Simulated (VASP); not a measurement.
Entries from a set of simulations; values are calculated unless marked as measured.

3 units of 2H-MoS2 on Mg(0001): relaxation and electronic structure. The cell holds 13 atoms: 4 Mg, 6 S and 3 Mo. Its edges and angles: a = 3.180 Å, b = 3.180 Å, c = 44.766 Å, α = 90.0°, β = 90.0°, γ = 120.0°. Vacuum lies along c. The calculation used PBE with D3(BJ), no spin polarisation; plane waves and PAW (Mg, S, Mo) (and 1 further level or step) in VASP 6.6.1, with field 0.1, largest residual force so far 0.096, PAW datasets (Mg, S, Mo), PAW release PBE 64, 12×12×1 k-mesh, ENCUT 300 eV, ISMEAR -1, SIGMA 0.1 eV in one of its runs. The work function of the clean slab is 4.72 eV and the polarisability per area of the slab or monolayer is 2.17 Å. The work function is 4.72 eV at the upper face and 3.70 eV at the lower. The cell in the plane was kept as given and was not relaxed here.

Measured cost of this study's runs, whether or not they are used above (VASP, PBE+D3(BJ), Mg4Mo3S6, 13 atoms, k-mesh 12×12×1, cutoff 300 eV), all on 4 MPI ranks of Intel Xeon 6975P-C (Granite Rapids), shared host:

| run | runs | wall time |
| --- | --- | --- |
| SCF and DOS | 1 | 1.7 min |
| SCF | 2 | 52 to 99 s each |

[Hosts, paths, dates, database ids (printed as entryN), source tags and the programs' standing remarks are cut or masked in the printed files.]

[Runs that stopped without an error message from VASP are left out.]

[In band tables of VASP the shares of atoms and orbitals are scaled to a sum of 1 inside the atoms' spheres.]
